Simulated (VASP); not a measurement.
# RbCo3Ag (Pm-3m) in VASP: further runs

Aim: see how the results for RbCo3Ag move with the level of theory and the settings. Levels: PBE, LDA. Tasks: relaxation of cell and atoms.

Program: VASP 6.6.1. These are calculated values, not measurements. Logs are shortened: lines on timing, memory, paths and dates and some standing lists are left out, and cuts for length are marked.

## 1. Starting point

The structure is cubic, space group Pm-3m (No. 221). Conventional cell: a = 4.280 Å, b = 4.280 Å, c = 4.280 Å, α = 90.00°, β = 90.00°, γ = 90.00°. Rb (site symmetry m-3m) has 12 Co at 3.03 Å as nearest neighbours. Around Co (site symmetry 4/mmm) lie 2 Ag at 2.14 Å. Ag (site symmetry m-3m) is surrounded by 6 Co at 2.14 Å.

The cell was built by a generator and needn't be a form met in nature.

## 2. Relaxation of cell and atoms, PBE, collinear spin, ferromagnetic start

INCAR reads:

```
ALGO = Normal
EDIFF = 1E-7
EDIFFG = -0.005
ENCUT = 600
GGA = PE
IBRION = 2
ISIF = 3
ISMEAR = 1
ISPIN = 2
LASPH = T
LCHARG = F
LMAXMIX = 4
LORBIT = 11
LREAL = F
LWAVE = F
MAGMOM = 0 2 2 2 0
NELM = 100
NSW = 60
PREC = Accurate
SIGMA = 0.2
```

KPOINTS reads:

```
k-points
0
Gamma
  6 6 6
```

POSCAR reads:

```
RbCo3Ag
1.0
    4.2799835900      0.0000000000      0.0000000000
    0.0000000000      4.2799835900      0.0000000000
    0.0000000000      0.0000000000      4.2799835900
Rb Co Ag
1 3 1
Direct
    0.0000000000      0.0000000000      0.0000000000
    0.5000000000      0.0000000000      0.5000000000
    0.5000000000      0.5000000000      0.0000000000
    0.0000000000      0.5000000000      0.5000000000
    0.5000000000      0.5000000000      0.5000000000
```

Potentials or basis: VASP PAW PBE potentials, release 64 (Rb_sv, Co, Ag).

Run with:

```
$ cat potpaw_PBE.64/Rb_sv/POTCAR potpaw_PBE.64/Co/POTCAR potpaw_PBE.64/Ag/POTCAR > POTCAR
$ mpirun -np 1 vasp_std > vasp.out
```

OUTCAR:

```text
EDIFF = 1E-7
   EDIFFG = -0.005
   ENCUT = 600
   GGA = PE
   IBRION = 2
   ISIF = 3
   ISMEAR = 1
   ISPIN = 2
   LASPH = T
   LORBIT = 11
   LREAL = F
   NELM = 100
   NSW = 60
   PREC = Accurate

 ion  position               nearest neighbor table
   1  0.000  0.000  0.000-   2 3.03   3 3.03   4 3.03   2 3.03   4 3.03   3 3.03   4 3.03   4 3.03
                             2 3.03   3 3.03   2 3.03   3 3.03   5 3.71   5 3.71   5 3.71   5 3.71
   2  0.500  0.000  0.500-   5 2.14   5 2.14   4 3.03   1 3.03   1 3.03   3 3.03   3 3.03   4 3.03
                             3 3.03   3 3.03   1 3.03   4 3.03   1 3.03   4 3.03
   3  0.500  0.500  0.000-   5 2.14   5 2.14   4 3.03   1 3.03   2 3.03   4 3.03   2 3.03   1 3.03
                             2 3.03   2 3.03   1 3.03   4 3.03   4 3.03   1 3.03
   4  0.000  0.500  0.500-   5 2.14   5 2.14   3 3.03   1 3.03   1 3.03   3 3.03   1 3.03   2 3.03
                             1 3.03   2 3.03   3 3.03   2 3.03   3 3.03   2 3.03
   5  0.500  0.500  0.500-   2 2.14   3 2.14   4 2.14   3 2.14   2 2.14   4 2.14   1 3.71   1 3.71
                             1 3.71   1 3.71   1 3.71   1 3.71   1 3.71   1 3.71

  LATTYP: Found a simple cubic cell.
 ALAT       =     4.2799835900

  Lattice vectors:

 A1 = (   4.2799835900,   0.0000000000,   0.0000000000)
 A2 = (   0.0000000000,   4.2799835900,   0.0000000000)
 A3 = (   0.0000000000,   0.0000000000,   4.2799835900)

Analysis of symmetry for initial positions (statically):
=====================================================================
 Subroutine PRICEL returns:
 Original cell was already a primitive cell.

 Routine SETGRP: Setting up the symmetry group for a
 simple cubic supercell.

 Subroutine GETGRP returns: Found 48 space group operations
 (whereof 48 operations were pure point group operations)
 out of a pool of 48 trial point group operations.

The static configuration has the point symmetry O_h .

Analysis of symmetry for dynamics (positions and initial velocities):
=====================================================================
 Subroutine PRICEL returns:
 Original cell was already a primitive cell.

 Routine SETGRP: Setting up the symmetry group for a
 simple cubic supercell.

 Subroutine GETGRP returns: Found 48 space group operations
 (whereof 48 operations were pure point group operations)
 out of a pool of 48 trial point group operations.

The dynamic configuration has the point symmetry O_h .

Analysis of structural, dynamic, and magnetic symmetry:
=====================================================================
 Subroutine PRICEL returns:
 Original cell was already a primitive cell.

 Routine SETGRP: Setting up the symmetry group for a
 simple cubic supercell.

 Subroutine GETGRP returns: Found 48 space group operations
 (whereof 48 operations were pure point group operations)
 out of a pool of 48 trial point group operations.

The overall configuration has the point symmetry O_h .

 Subroutine INISYM returns: Found 48 space group operations
 (whereof 48 operations are pure point group operations),
 and found     1 'primitive' translations

----------------------------------------------------------------------------------------

                                     Primitive cell

  volume of cell :      78.4019

  direct lattice vectors                    reciprocal lattice vectors
     4.279983590  0.000000000  0.000000000     0.233645756  0.000000000  0.000000000
     0.000000000  4.279983590  0.000000000     0.000000000  0.233645756  0.000000000
     0.000000000  0.000000000  4.279983590     0.000000000  0.000000000  0.233645756

  length of vectors
     4.279983590  4.279983590  4.279983590     0.233645756  0.233645756  0.233645756

  position of ions in fractional coordinates (direct lattice)
     0.000000000  0.000000000  0.000000000
     0.500000000  0.000000000  0.500000000
     0.500000000  0.500000000  0.000000000
     0.000000000  0.500000000  0.500000000
     0.500000000  0.500000000  0.500000000

  ion indices of the primitive-cell ions
   primitive index   ion index
                 1           1
                 2           2
                 3           3
                 4           4
                 5           5

----------------------------------------------------------------------------------------

 KPOINTS: k-points

Automatic generation of k-mesh.
 Grid dimensions read from file:
 generate k-points for:    6    6    6

 Generating k-lattice:

  Cartesian coordinates                     Fractional coordinates (reciprocal lattice)
     0.038940959  0.000000000  0.000000000     0.166666667  0.000000000  0.000000000
     0.000000000  0.038940959  0.000000000     0.000000000  0.166666667  0.000000000
     0.000000000  0.000000000  0.038940959     0.000000000  0.000000000  0.166666667

  Length of vectors
     0.038940959  0.038940959  0.038940959

  Shift w.r.t. Gamma in fractional coordinates (k-lattice)
     0.000000000  0.000000000  0.000000000

 Subroutine IBZKPT returns following result:
 ===========================================

 Found     20 irreducible k-points:

 Following reciprocal coordinates:
            Coordinates               Weight
  0.000000  0.000000  0.000000      1.000000
  0.166667  0.000000  0.000000      6.000000
  0.333333  0.000000  0.000000      6.000000
  0.500000  0.000000  0.000000      3.000000
  0.166667  0.166667  0.000000     12.000000
  0.333333  0.166667  0.000000     24.000000
[... 12 lines left out ...]
  0.500000  0.500000  0.333333      6.000000
  0.500000  0.500000  0.500000      1.000000
   k-points           NKPTS =     20   k-points in BZ     NKDIM =     20   number of bands    NBANDS=     31
   number of dos      NEDOS =    301   number of ions     NIONS =      5
   total plane-waves  NPLWV =  46656
   dimension x,y,z NGX =    36 NGY =   36 NGZ =   36
   dimension x,y,z NGXF=    72 NGYF=   72 NGZF=   72
   ions per type =               1   3   1
   NGX,Y,Z   is equivalent  to a cutoff of  13.98, 13.98, 13.98 a.u.
   NGXF,Y,Z  is equivalent  to a cutoff of  27.97, 27.97, 27.97 a.u.
 SYSTEM =  unknown system
   PREC   = accura    normal or accurate (medium, high low for compatibility)
   ISTART =      0    job   : 0-new  1-cont  2-samecut
   ICHARG =      2    charge: 1-file 2-atom 10-const
   ISPIN  =      2    spin polarized calculation?
   LNONCOLLINEAR =      F non collinear calculations
   LSORBIT =      F    spin-orbit coupling
   LASPH  =      T    aspherical Exc in radial PAW
   ENCUT  =  600.0 eV  44.10 Ry    6.64 a.u.   8.55  8.55  8.55*2*pi/ulx,y,z
   NELM   =    100;   NELMIN=  2; NELMDL= -5     # of ELM steps
   EDIFF  = 0.1E-06   stopping-criterion for ELM
   LREAL  =      F    real-space projection
   EDIFFG = -.5E-02   stopping-criterion for IOM
   NSW    =     60    number of steps for IOM
   IBRION =      2    ionic relax: 0-MD 1-quasi-New 2-CG
   NFREE  =      1    steps in history (QN), initial steepest desc. (CG)
   ISIF   =      3    stress and relaxation
   ISYM   =      2    0-nonsym 1-usesym 2-fastsym
   POTIM  = 0.5000    time-step for ionic-motion
   TEBEG  =    0.0;   TEEND  =   0.0 temperature during run
   PSTRESS=    0.0 pullay stress
   NELECT =      47.0000    total number of electrons
   NUPDOWN=      -1.0000    fix difference up-down
   EMIN   =  10.00;   EMAX   =-10.00  energy-range for DOS
   EFERMI =   0.00;   METHOD = LEGACY
   ISMEAR =     1;   SIGMA  =   0.20  broadening in eV -4-tet -1-fermi 0-gaus
   EFERMI_NEDOS =   21; number of points for ismear=-14 and -15
   IALGO  =     38    algorithm
   IMIX   =      4    mixing-type and parameters
     AMIX     =   0.40;   BMIX     =  1.00
     AMIX_MAG =   1.60;   BMIX_MAG =  1.00
  volume/ion in A,a.u.               =      15.68       105.82
  Fermi-wavevector in a.u.,A,eV,Ry     =   1.380380  2.608540 25.925209  1.905449
  Thomas-Fermi vector in A             =   2.505262
   LORBIT       =     11    0 simple, 1 ext, 2 COOP (PROOUT), +10 PAW based schemes
   GGA     = PE    functional components
   LHFCALC =     F    Hartree Fock is set to
   AEXX    =    0.0000 exact exchange contribution
   IVDW    =     0    specifies the selected vdW correction
   LEPSILON=     F    determine dielectric tensor
   LRPA    =     F    only Hartree local field effects (RPA)
 conjugate gradient relaxation of ions
 spin polarized calculation
 Methfessel and Paxton  Order N= 1 SIGMA  =   0.20
  energy-cutoff  :      600.00
  volume of cell :       78.40
 maximum number of plane-waves:      2632
 NGX is ok and might be reduce to    36
   NGX = 17   NGY = 17   NGZ = 17

--------------------------------------- Ionic step        1  -------------------------------------------

 number of electron      46.9999982 magnetization       4.4849257

 Free energy of the ion-electron system (eV)
  ---------------------------------------------------
  ext. energy  EPLUGINS =         0.00000000
  ---------------------------------------------------
  free energy    TOTEN  =       -13.37067653 eV

  energy without entropy =      -13.37253676  energy(sigma->0) =      -13.37129661

 E-fermi :   7.2398     XC(G=0): -11.5712

 val. band max:        7.2345762271   @ k =   0.5000   0.5000   0.0000
 cond. band min:       7.2434942614   @ k =   0.3333   0.1667   0.1667
 fundamental gap:      0.0089180342
 Fermi energy:         7.2397774632

 spin component 1

 k-point     1 :       0.0000    0.0000    0.0000
  band No.  band energies     occupation
      1     -19.1844      1.00000
      2      -3.4712      1.00000
      3      -3.4712      1.00000
      4      -3.4712      1.00000
      5      -1.3219      1.00000
      6      -1.3219      1.00000
[... 1505 lines left out ...]
  energy  without entropy=      -17.4212591503  energy(sigma->0) =      -17.42650779

--------------------------------------- Ionic step        5  -------------------------------------------

 number of electron      47.0000065 magnetization       6.2078890

 Free energy of the ion-electron system (eV)
  ---------------------------------------------------
  ext. energy  EPLUGINS =         0.00000000
  ---------------------------------------------------
  free energy    TOTEN  =       -17.43289576 eV

  energy without entropy =      -17.42667296  energy(sigma->0) =      -17.43082150

 E-fermi :   3.4057     XC(G=0):  -9.4140

 val. band max:        3.3984488921   @ k =   0.3333   0.1667   0.0000
 cond. band min:       3.4057215785   @ k =   0.1667   0.1667   0.1667
 fundamental gap:      0.0072726865
 Fermi energy:         3.4056720140

 spin component 1

 k-point     1 :       0.0000    0.0000    0.0000
  band No.  band energies     occupation
      1     -23.1552      1.00000
      2      -7.3172      1.00000
      3      -7.3172      1.00000
      4      -7.3172      1.00000
      5      -2.6625      1.00000
      6      -2.6625      1.00000
[... 1384 lines left out ...]
  FREE ENERGIE OF THE ION-ELECTRON SYSTEM (eV)
  ---------------------------------------------------
  free  energy   TOTEN  =       -17.4328957631 eV

  energy  without entropy=      -17.4266729640  energy(sigma->0) =      -17.43082150

 reached required accuracy - stopping structural energy minimisation

 total charge

# of ion       s       p       d       tot
------------------------------------------
    1        1.954   5.331   0.043   7.328
    2        0.432   0.168   7.187   7.787
    3        0.432   0.168   7.187   7.787
    4        0.432   0.168   7.187   7.787
    5        0.595   0.478   9.013  10.086
--------------------------------------------------
tot          3.845   6.311  30.619  40.775

 magnetization (x)

# of ion       s       p       d       tot
------------------------------------------
    1       -0.002   0.000  -0.009  -0.010
    2        0.040  -0.010   2.047   2.076
    3        0.040  -0.010   2.047   2.076
    4        0.040  -0.010   2.047   2.076
    5       -0.024  -0.063   0.136   0.048
--------------------------------------------------
tot          0.093  -0.093   6.267   6.267
```

Run time: 5.1 min. Hardware: 1 thread of Intel Xeon 6975P-C (Granite Rapids), shared host; peak memory 0.3 GiB.

What came out:

```yaml
Free_energy: -17.4329 eV
Relaxed_volume: 24.29 Å³/atom
Relaxed_cell: a = 4.952 Å, b = 4.952 Å, c = 4.952 Å, α = 90.00°, β = 90.00°, γ = 90.00°
Space_group_after_relaxing_to_0.05_Å: Pm-3m (No. 221)
Energy_gained_by_relaxing: 812.4 meV/atom
Ionic_steps: 5
Pressure_after_relaxing: 0.0 GPa
Band_gap_on_the_k_mesh: none (metal or under the smearing width)
Net_moment: 6.21 μB per cell
Site_moments: Rb -0.01; Co +2.08; Ag +0.05 μB
Valence_electrons_inside_the_program's_atomic_spheres: Rb 7.33; Co 7.79; Ag 10.09
```

Step by step:
```
step  energy change (eV)  largest force (eV/Å)  pressure (GPa)  volume (Å³)
   1              0.0000                0.0000           44.87        78.40
   2             -3.5409                0.0000           -3.05       139.54
   3             -4.0421                0.0000            1.52       116.97
   4             -4.0585                0.0000           -0.60       123.35
   5             -4.0622                0.0000           -0.03       121.46
```

Final structure:
```
Rb Co Ag
1.0
     4.95237    0.00000    0.00000
     0.00000    4.95237    0.00000
     0.00000    0.00000    4.95237
Rb Co Ag
1 3 1
Cartesian
  0.0000 0.0000 0.0000
  2.4762 0.0000 2.4762
  2.4762 2.4762 0.0000
  0.0000 2.4762 2.4762
  2.4762 2.4762 2.4762
```

Levels at points of the mesh, in eV from the Fermi level:
Spin up:
```tsv
k point	band 23	band 24	band 25	band 26	band 27	band 28	band 29	band 30	band 31
(0.00, 0.00, 0.00)	-1.64	-1.26	-1.26	1.01	1.01	1.01	2.15	2.15	5.24
(0.50, 0.00, 0.00)	-1.67	-1.58	-1.58	-1.24	1.51	1.51	2.95	3.25	5.05
(0.50, 0.50, 0.00)	-1.68	-1.62	-1.49	-1.10	-1.10	0.76	3.20	3.85	3.85
(0.50, 0.50, 0.50)	-1.99	-1.51	-1.51	-0.65	-0.65	-0.65	1.98	1.98	1.98
```
Spin down:
| k point | band 19 | band 20 | band 21 | band 22 | band 23 | band 24 |
| --- | --- | --- | --- | --- | --- | --- |
| (0.00, 0.00, 0.00) | 0.11 | 0.21 | 0.21 | 0.48 | 0.48 | 0.48 |
| (0.50, 0.00, 0.00) | -0.23 | -0.16 | 0.02 | 0.09 | 0.23 | 0.23 |
| (0.50, 0.50, 0.00) | -0.31 | -0.09 | -0.09 | 0.15 | 0.18 | 0.19 |
| (0.50, 0.50, 0.50) | -0.34 | -0.12 | -0.12 | -0.12 | 0.48 | 0.48 |

Caveat: the volume moved by over 15 % at a fixed basis, so the end points are rough.

## 3. Relaxation of cell and atoms, LDA, collinear spin, ferromagnetic start

INCAR reads:

```
SYSTEM = RbCo3Ag
  ALGO = Normal
  EDIFF = 1E-6
  EDIFFG = -0.01
  ENCUT = 600
  IBRION = 2
  ISIF = 3
  ISMEAR = 1
  ISPIN = 2
  LASPH = .TRUE.
  LCHARG = .FALSE.
  LMAXMIX = 4
  LORBIT = 11
  LREAL = .FALSE.
  LWAVE = .FALSE.
  MAGMOM = 0 2 2 2 0
  NELM = 150
  NSW = 60
  PREC = Accurate
  SIGMA = 0.2
```

KPOINTS reads:

```
k-points
0
G
  6 6 6
  0 0 0
```

POSCAR is that of step 2.

Potentials or basis: VASP PAW LDA potentials, release 64 (Rb_sv, Co, Ag).

Run with:

```
$ cat potpaw_LDA.64/Rb_sv/POTCAR potpaw_LDA.64/Co/POTCAR potpaw_LDA.64/Ag/POTCAR > POTCAR
$ mpirun -np 1 vasp_std > vasp.out
```

It took 3.3 min on 1 thread of Intel Xeon 6975P-C (Granite Rapids), shared host; peak memory 0.25 GiB.

It converged, with:

```yaml
Free_energy: -20.5959 eV
Relaxed_volume: 21.03 Å³/atom
Relaxed_cell: a = 4.720 Å, b = 4.720 Å, c = 4.720 Å, α = 90.00°, β = 90.00°, γ = 90.00°
Space_group_after_relaxing_to_0.05_Å: Pm-3m (No. 221)
Energy_gained_by_relaxing: 415.3 meV/atom
Ionic_steps: 5
Pressure_after_relaxing: 0.0 GPa
Band_gap_on_the_k_mesh: none (metal or under the smearing width)
Net_moment: 5.64 μB per cell
Site_moments: Rb -0.01; Co +1.86; Ag +0.07 μB
Valence_electrons_inside_the_program's_atomic_spheres: Rb 7.33; Co 7.93; Ag 10.26
```

Step by step:
```csv
step,energy change (eV),largest force (eV/Å),pressure (GPa),volume (Å³)
1,0.0000,0.0000,33.04,78.40
2,-1.7289,0.0000,-6.12,121.12
3,-2.0749,0.0000,0.56,104.28
4,-2.0761,0.0000,-0.17,105.45
5,-2.0763,0.0000,-0.05,105.13
```

Final structure:
```yaml
crystal:
  lattice:
    - [4.71962, 0.00000, 0.00000]
    - [0.00000, 4.71962, 0.00000]
    - [0.00000, 0.00000, 4.71962]
  atoms:
    - { symbol: Rb, position: [0.00000, 0.00000, 0.00000] }
    - { symbol: Co, position: [0.50000, 0.00000, 0.50000] }
    - { symbol: Co, position: [0.50000, 0.50000, 0.00000] }
    - { symbol: Co, position: [0.00000, 0.50000, 0.50000] }
    - { symbol: Ag, position: [0.50000, 0.50000, 0.50000] }
```

Levels at points of the mesh, in eV from the Fermi level:
Spin up:
| k point | band 24 | band 25 | band 26 | band 27 | band 28 | band 29 |
| --- | --- | --- | --- | --- | --- | --- |
| (0.00, 0.00, 0.00) | -0.85 | -0.85 | 1.19 | 1.19 | 1.19 | 2.78 |
| (0.50, 0.00, 0.00) | -1.46 | -1.46 | -0.86 | 1.72 | 1.72 | 3.12 |
| (0.50, 0.50, 0.00) | -1.44 | -1.37 | -0.58 | -0.58 | 0.84 | 3.85 |
| (0.50, 0.50, 0.50) | -1.40 | -1.40 | -0.12 | -0.12 | -0.12 | 2.41 |
Spin down:
```csv
k point,band 17,band 18,band 19,band 20,band 21,band 22,band 23,band 24
"(0.00, 0.00, 0.00)",0.05,0.05,0.05,0.28,0.28,0.28,0.43,0.60
"(0.50, 0.00, 0.00)",-0.27,-0.11,-0.11,-0.03,-0.03,0.05,0.11,0.11
"(0.50, 0.50, 0.00)",-0.33,-0.33,-0.26,-0.22,-0.13,0.02,0.03,0.03
"(0.50, 0.50, 0.50)",-0.57,-0.43,-0.43,-0.43,0.03,0.03,0.32,0.32
```

Caveat: the volume moved by over 15 % at a fixed basis, so the end points are rough.

## 4. For comparison

An earlier run on the cell as given: functional PBE; potentials or basis VASP PAW PBE potentials, release 64 (Rb_sv, Co, Ag); cutoff 520 eV; k mesh 6 × 6 × 6; occupations fermi-dirac, width 0.05 eV; collinear spin, ferromagnetic start; starting moments [0.0, 2.0, 2.0, 2.0, 0.0] μB.

- Pressure: 45.0 GPa
- Band gap on the k mesh: none (metal or under the smearing width)
- Net moment: 4.49 μB per cell
- Site moments: Rb -0.04; Co +1.49; Ag +0.14 μB
- Valence electrons inside the program's atomic spheres: Rb 7.40; Co 8.29; Ag 10.81

## 5. Overview

| task | level | potentials or basis | cell | cutoff (eV) | smearing | gap on the mesh (eV) | pressure (GPa) | moment (μB) | relaxed volume (Å³/atom) |
| --- | --- | --- | --- | --- | --- | --- | --- | --- | --- |
| relaxation of cell and atoms | PBE | VASP PAW PBE potentials, release 64 (Rb_sv, Co, Ag) | relaxed | 600 | methfessel-paxton 0.2 eV | none | 0.0 | 6.21 | 24.29 |
| relaxation of cell and atoms | LDA | VASP PAW LDA potentials, release 64 (Rb_sv, Co, Ag) | relaxed | 600 | methfessel-paxton 0.2 eV | none | 0.0 | 5.64 | 21.03 |
| single point | PBE | VASP PAW PBE potentials, release 64 (Rb_sv, Co, Ag) | as given | 520 | fermi-dirac 0.05 eV | none | 45.0 | 4.49 | - |

Alike in all rows: spin collinear, ferromagnetic start; k mesh 6 × 6 × 6.

Caveats: the volume moved by over 15 % at a fixed basis, so the end points are rough (some runs); the pressure on the cell as given is tens of GPa (some runs).

Absolute energies hang on the potentials; compare differences alone.
